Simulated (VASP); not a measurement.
# SiTe2 (C2/m) in VASP: single point with PBE

Aim: the single point of SiTe2 with PBE.

Everything below comes from runs of VASP 6.6.1. Logs are shortened: lines on timing, memory, paths and dates and some standing lists are left out, and cuts for length are marked.

### 1 The cell of the first run

The structure is monoclinic, space group C2/m (No. 12). The conventional cell has a = 20.345 Å, b = 4.076 Å, c = 5.410 Å, α = 90.00°, β = 90.82°, γ = 90.00°. Within 4.1 Å of Te (site symmetry m) lie 3 Si at 2.67 to 2.69 Å and 12 Te at 3.01 to 4.10 Å. Te (site symmetry m) has 3 Si at 2.66 to 2.69 Å and 2 Te at 3.29 to 3.47 Å within 3.5 Å. Within 3.7 Å of Te (site symmetry m) lie 3 Si at 2.71 to 2.80 Å and 6 Te at 3.29 to 3.64 Å. Si (site symmetry 2/m) has 6 Te at 2.69 Å within 3.5 Å. Within 3.5 Å of Si (site symmetry m) lie 6 Te at 2.66 to 2.80 Å.

### 2 Single point, PBE

Contents of INCAR:

```
  PREC = Accurate
  ENCUT = 500
  EDIFF = 1E-6
  ISMEAR = 1
  SIGMA = 0.0516
  LREAL = F
  LASPH = T
  NELM = 120
  ALGO = Normal
  ISIF = 2
  LWAVE = F
  LCHARG = T
  GGA = PE
  LELF = T
  LVHAR = T
  NBANDS = 34
  GGA_COMPAT = F
```

Contents of KPOINTS:

```
Automatic mesh
0
Gamma
  6 6 5
```

Contents of POSCAR:

```
SiTe2
1.0
    0.0000000000      4.0757430000      0.0000000000
   10.1725530000     -2.0378720000      0.0000000000
    0.0772350000      0.0000000000     -5.4097710000
Te Si
6 3
Direct
    0.4556000000      0.9112000000      0.2246000000
    0.5444000000      0.0888000000      0.7754000000
    0.8804000000      0.7608000000      0.7198000000
    0.1196000000      0.2392000000      0.2802000000
    0.7809000000      0.5618000000      0.2455000000
    0.2191000000      0.4382000000      0.7545000000
    0.0000000000      0.0000000000      0.5000000000
    0.3398000000      0.6796000000      0.9973000000
    0.6602000000      0.3204000000      0.0027000000
```

Potentials or basis: VASP PAW PBE potentials, release 64 (Te, Si).

Run with:

```console
$ cat potpaw_PBE.64/Te/POTCAR potpaw_PBE.64/Si/POTCAR > POTCAR
$ mpirun -np 1 vasp_std > vasp.out
```

OUTCAR:

```text
PREC = Accurate
   ENCUT = 500
   EDIFF = 1E-6
   ISMEAR = 1
   LREAL = F
   LASPH = T
   NELM = 120
   ISIF = 2
   GGA = PE

 ion  position               nearest neighbor table
   1  0.456  0.911  0.225-   8 2.67   7 2.69   7 2.69   2 3.01   2 3.51   3 3.68   3 3.68
   2  0.544  0.089  0.775-   9 2.67   7 2.69   7 2.69   1 3.01   1 3.51   4 3.68   4 3.68
   3  0.880  0.761  0.720-   8 2.66   8 2.66   7 2.69   5 3.29   5 3.47   1 3.68   1 3.68
   4  0.120  0.239  0.280-   9 2.66   9 2.66   7 2.69   6 3.29   6 3.47   2 3.68   2 3.68
   5  0.781  0.562  0.245-   8 2.71   8 2.71   9 2.80   3 3.29   3 3.47   6 3.59   6 3.59   6 3.64
                             6 3.64
   6  0.219  0.438  0.755-   9 2.71   9 2.71   8 2.80   4 3.29   4 3.47   5 3.59   5 3.59   5 3.64
                             5 3.64
   7  0.000  0.000  0.500-   2 2.69   1 2.69   2 2.69   1 2.69   4 2.69   3 2.69
   8  0.340  0.680  0.997-   3 2.66   3 2.66   1 2.67   5 2.71   5 2.71   6 2.80
   9  0.660  0.320  0.003-   4 2.66   4 2.66   2 2.67   6 2.71   6 2.71   5 2.80

  LATTYP: Found a base centered monoclinic cell.
 ALAT       =    20.3451060000
 B/A-ratio  =     0.2003303890
 C/A-ratio  =     0.2659274575
 COS(beta)  =    -0.0142754896

  Lattice vectors:

 A1 = ( -10.1725530000,  -2.0378710000,   0.0000000000)
 A2 = ( -10.1725530000,   2.0378720000,   0.0000000000)
 A3 = (   0.0772350000,   0.0000000000,  -5.4097710000)

Analysis of symmetry for initial positions (statically):
=====================================================================
 Subroutine PRICEL returns:
 Original cell was already a primitive cell.

 Routine SETGRP: Setting up the symmetry group for a
 base centered monoclinic supercell.

 Subroutine GETGRP returns: Found  4 space group operations
 (whereof  4 operations were pure point group operations)
 out of a pool of  4 trial point group operations.

The static configuration has the point symmetry C_2h.

Analysis of symmetry for dynamics (positions and initial velocities):
=====================================================================
 Subroutine PRICEL returns:
 Original cell was already a primitive cell.

 Routine SETGRP: Setting up the symmetry group for a
 base centered monoclinic supercell.

 Subroutine GETGRP returns: Found  4 space group operations
 (whereof  4 operations were pure point group operations)
 out of a pool of  4 trial point group operations.

The dynamic configuration has the point symmetry C_2h.

 Subroutine INISYM returns: Found  4 space group operations
 (whereof  4 operations are pure point group operations),
 and found     1 'primitive' translations

----------------------------------------------------------------------------------------

                                     Primitive cell

  volume of cell :     224.2930

  direct lattice vectors                    reciprocal lattice vectors
     0.000000000  4.075743000  0.000000000     0.049151882  0.245354037  0.000701739
    10.172553000 -2.037872000  0.000000000     0.098303739  0.000000000  0.001403477
     0.077235000  0.000000000 -5.409771000     0.000000000  0.000000000 -0.184850708

  length of vectors
     4.075743000 10.374668998  5.410322312     0.250229901  0.098313758  0.184850708

  position of ions in fractional coordinates (direct lattice)
     0.455600000  0.911200000  0.224600000
     0.544400000  0.088800000  0.775400000
     0.880400000  0.760800000  0.719800000
     0.119600000  0.239200000  0.280200000
     0.780900000  0.561800000  0.245500000
     0.219100000  0.438200000  0.754500000
     0.000000000  0.000000000  0.500000000
     0.339800000  0.679600000  0.997300000
     0.660200000  0.320400000  0.002700000

  ion indices of the primitive-cell ions
   primitive index   ion index
                 1           1
                 2           2
                 3           3
                 4           4
                 5           5
                 6           6
                 7           7
                 8           8
                 9           9

----------------------------------------------------------------------------------------

 KPOINTS: Automatic mesh

Automatic generation of k-mesh.
 Grid dimensions read from file:
 generate k-points for:    6    6    5

 Generating k-lattice:

  Cartesian coordinates                     Fractional coordinates (reciprocal lattice)
     0.008191980  0.040892340  0.000116956     0.166666667  0.000000000  0.000000000
     0.016383957  0.000000000  0.000233913     0.000000000  0.166666667  0.000000000
     0.000000000  0.000000000 -0.036970142     0.000000000  0.000000000  0.200000000

  Length of vectors
     0.041704984  0.016385626  0.036970142

  Shift w.r.t. Gamma in fractional coordinates (k-lattice)
     0.000000000  0.000000000  0.000000000

 Subroutine IBZKPT returns following result:
 ===========================================

 Found     55 irreducible k-points:

 Following reciprocal coordinates:
            Coordinates               Weight
  0.000000  0.000000  0.000000      1.000000
  0.166667 -0.000000  0.000000      4.000000
  0.333333 -0.000000  0.000000      4.000000
  0.500000 -0.000000  0.000000      2.000000
  0.000000  0.166667  0.000000      2.000000
  0.166667  0.166667  0.000000      4.000000
[... 16 lines left out ...]
  0.500000  0.166667  0.200000      4.000000
 -0.333333  0.166667  0.200000      4.000000
 [... further k-points ...]
   k-points           NKPTS =     55   k-points in BZ     NKDIM =     55   number of bands    NBANDS=     34
   number of dos      NEDOS =    301   number of ions     NIONS =      9
   total plane-waves  NPLWV =  96000
   dimension x,y,z NGX =    30 NGY =   80 NGZ =   40
   dimension x,y,z NGXF=    60 NGYF=  160 NGZF=   80
   ions per type =               6   3
   NGX,Y,Z   is equivalent  to a cutoff of  12.24, 12.82, 12.29 a.u.
   NGXF,Y,Z  is equivalent  to a cutoff of  24.47, 25.64, 24.58 a.u.
 SYSTEM =  unknown system
   PREC   = accura    normal or accurate (medium, high low for compatibility)
   ISTART =      0    job   : 0-new  1-cont  2-samecut
   ICHARG =      2    charge: 1-file 2-atom 10-const
   ISPIN  =      1    spin polarized calculation?
   LNONCOLLINEAR =      F non collinear calculations
   LSORBIT =      F    spin-orbit coupling
   LASPH  =      T    aspherical Exc in radial PAW
   ENCUT  =  500.0 eV  36.75 Ry    6.06 a.u.   7.43 18.92  9.86*2*pi/ulx,y,z
   NELM   =    120;   NELMIN=  2; NELMDL= -5     # of ELM steps
   EDIFF  = 0.1E-05   stopping-criterion for ELM
   LREAL  =      F    real-space projection
   EDIFFG = 0.1E-04   stopping-criterion for IOM
   NSW    =      0    number of steps for IOM
   IBRION =     -1    ionic relax: 0-MD 1-quasi-New 2-CG
   NFREE  =      0    steps in history (QN), initial steepest desc. (CG)
   ISIF   =      2    stress and relaxation
   ISYM   =      2    0-nonsym 1-usesym 2-fastsym
   POTIM  = 0.5000    time-step for ionic-motion
   TEBEG  =    0.0;   TEEND  =   0.0 temperature during run
   PSTRESS=    0.0 pullay stress
   NELECT =      48.0000    total number of electrons
   NUPDOWN=      -1.0000    fix difference up-down
   EMIN   =  10.00;   EMAX   =-10.00  energy-range for DOS
   EFERMI =   0.00;   METHOD = LEGACY
   ISMEAR =     1;   SIGMA  =   0.05  broadening in eV -4-tet -1-fermi 0-gaus
   EFERMI_NEDOS =   21; number of points for ismear=-14 and -15
   IALGO  =     38    algorithm
   IMIX   =      4    mixing-type and parameters
     AMIX     =   0.40;   BMIX     =  1.00
     AMIX_MAG =   1.60;   BMIX_MAG =  1.00
  volume/ion in A,a.u.               =      24.92       168.18
  Fermi-wavevector in a.u.,A,eV,Ry     =   0.979227  1.850471 13.046429  0.958885
  Thomas-Fermi vector in A             =   2.110064
   LORBIT       =      0    0 simple, 1 ext, 2 COOP (PROOUT), +10 PAW based schemes
   GGA     = PE    functional components
   LHFCALC =     F    Hartree Fock is set to
   AEXX    =    0.0000 exact exchange contribution
   IVDW    =     0    specifies the selected vdW correction
   LEPSILON=     F    determine dielectric tensor
   LRPA    =     F    only Hartree local field effects (RPA)
 non-spin polarized calculation
 Methfessel and Paxton  Order N= 1 SIGMA  =   0.05
  energy-cutoff  :      500.00
  volume of cell :      224.29
 maximum number of plane-waves:      5726
 NGX is ok and might be reduce to    30
   NGX = 15   NGY = 37   NGZ = 19

 number of electron      48.0000001 magnetization

 Free energy of the ion-electron system (eV)
  ---------------------------------------------------
  ext. energy  EPLUGINS =         0.00000000
  ---------------------------------------------------
  free energy    TOTEN  =       -32.60785846 eV

  energy without entropy =      -32.60679578  energy(sigma->0) =      -32.60750423

 E-fermi :   7.9951     XC(G=0):  -9.9268

 val. band max:        7.9944937064   @ k =   0.0000   0.3333   0.2000
 cond. band min:       7.9958848113   @ k =   0.5000   0.3333   0.2000
 fundamental gap:      0.0013911049
 Fermi energy:         7.9951425604

 k-point     1 :       0.0000    0.0000    0.0000
  band No.  band energies     occupation
      1      -6.4043      2.00000
      2      -5.2363      2.00000
      3      -5.0868      2.00000
      4      -3.0754      2.00000
      5      -3.0058      2.00000
      6      -2.7597      2.00000
[... 26 lines left out ...]
     33      11.1413      0.00000
     34      11.5064      0.00000

 k-point     2 :       0.1667   -0.0000    0.0000
  band No.  band energies     occupation
      1      -6.1885      2.00000
      2      -5.1685      2.00000
      3      -4.7761      2.00000
      4      -3.0626      2.00000
      5      -2.9701      2.00000
      6      -2.7197      2.00000
[... 26 lines left out ...]
     33      11.2933      0.00000
     34      11.6803      0.00000

 k-point     3 :       0.3333   -0.0000    0.0000
  band No.  band energies     occupation
      1      -5.5787      2.00000
      2      -4.8063      2.00000
      3      -4.2340      2.00000
      4      -3.2104      2.00000
      5      -3.0522      2.00000
      6      -2.7132      2.00000
[... 26 lines left out ...]
     33      11.9468      0.00000
     34      12.2322      0.00000

 k-point     4 :       0.5000   -0.0000    0.0000
  band No.  band energies     occupation
      1      -4.9190      2.00000
      2      -4.4930      2.00000
      3      -4.3474      2.00000
      4      -3.3612      2.00000
      5      -3.0026      2.00000
      6      -2.9291      2.00000
[... 26 lines left out ...]
     33      12.4256      0.00000
     34      12.5453      0.00000

 k-point     5 :       0.0000    0.1667    0.0000
  band No.  band energies     occupation
      1      -6.3729      2.00000
      2      -5.5173      2.00000
      3      -4.7579      2.00000
      4      -3.1929      2.00000
      5      -2.9985      2.00000
      6      -2.7516      2.00000
[... 621 lines left out ...]
 k-point    22 :       0.3333    0.1667    0.2000
  band No.  band energies     occupation
      1      -5.3497      2.00000
      2      -4.8847      2.00000
      3      -3.9500      2.00000
      4      -3.3754      2.00000
      5      -3.2474      2.00000
      6      -2.9829      2.00000
[... 26 lines left out ...]
     33      12.1847      0.00000
     34      12.3944      0.00000

 k-point    23 :       0.5000    0.1667    0.2000
  band No.  band energies     occupation
      1      -4.7782      2.00000
      2      -4.3611      2.00000
      3      -4.2378      2.00000
      4      -3.4004      2.00000
      5      -3.2261      2.00000
      6      -3.0036      2.00000
[... 26 lines left out ...]
     33      12.1090      0.00000
     34      12.5048      0.00000

 k-point    24 :      -0.3333    0.1667    0.2000
  band No.  band energies     occupation
      1      -5.4435      2.00000
      2      -4.4962      2.00000
      3      -4.3065      2.00000
      4      -3.4488      2.00000
      5      -3.1941      2.00000
      6      -2.9696      2.00000
[... 26 lines left out ...]
     33      11.9252      0.00000
     34      12.0665      0.00000

 [... further k-points ...]
[... 5 lines left out ...]
  --------------------------------------------------------------------------------------
  -------------------------------------------------------------------------------------
  Total        7.8950499      8.4425768     13.3053455     -0.0000004      0.0000000     -0.6490195
  in kB       56.3961985     60.3073115     95.0432123     -0.0000028      0.0000002     -4.6360987
  external PRESSURE =      70.5822408 kB  Pullay stress =       0.0000000 kB

 VOLUME and BASIS-vectors are now :
 -----------------------------------------------------------------------------
  energy-cutoff  :      500.00
  volume of cell :      224.29
      direct lattice vectors                 reciprocal lattice vectors
     0.000000000  4.075743000  0.000000000     0.049151882  0.245354037  0.000701739
    10.172553000 -2.037872000  0.000000000     0.098303739  0.000000000  0.001403477
     0.077235000  0.000000000 -5.409771000     0.000000000  0.000000000 -0.184850708

 POSITION                                       TOTAL-FORCE (eV/Angst)
 -----------------------------------------------------------------------------------
      9.28658     -0.00000     -1.21503        -0.431896      0.000000     -0.175280
      0.96321      2.03787     -4.19474         0.431896     -0.000000      0.175280
      7.79487      2.03787     -3.89395         0.247025     -0.000000      0.657121
      2.45492     -0.00000     -1.51582        -0.247025      0.000000     -0.657121
      5.73390      2.03787     -1.32810        -0.233046      0.000000     -0.818414
      4.51589     -0.00000     -4.08167         0.233046     -0.000000      0.818414
      0.03862      0.00000     -2.70489         0.000000      0.000000      0.000000
      6.99029     -0.00000     -5.39516        -0.801217      0.000000     -0.167352
      3.25949      2.03787     -0.01461         0.801217     -0.000000      0.167352
 -----------------------------------------------------------------------------------
    total drift:                                0.000000      0.000000     -0.000000

  FREE ENERGIE OF THE ION-ELECTRON SYSTEM (eV)
  ---------------------------------------------------
  free  energy   TOTEN  =       -32.6078584599 eV

  energy  without entropy=      -32.6067957847  energy(sigma->0) =      -32.60750423
```

It took 8.5 min on 1 thread of Oxide Virtual Turin-like, shared host; peak memory 0.45 GiB.

What came out:

```
Free energy            : -32.6079 eV
Pressure               : 7.1 GPa
Largest force          : 0.851 eV/Å
Band gap on the k mesh : zero (bands 24 and 25 overlap by 0.98 eV)
```

Forces in eV/Å, atoms in the order of the input:
```
Te  -0.432  0.000 -0.175
Te   0.432  0.000  0.175
Te   0.247  0.000  0.657
Te  -0.247  0.000 -0.657
Te  -0.233  0.000 -0.818
Te   0.233  0.000  0.818
Si   0.000  0.000  0.000
Si  -0.801  0.000 -0.167
Si   0.801  0.000  0.167
```

Caveat: the cell stands under pressure; spin-orbit coupling is left out, which moves the levels of the heavy elements.
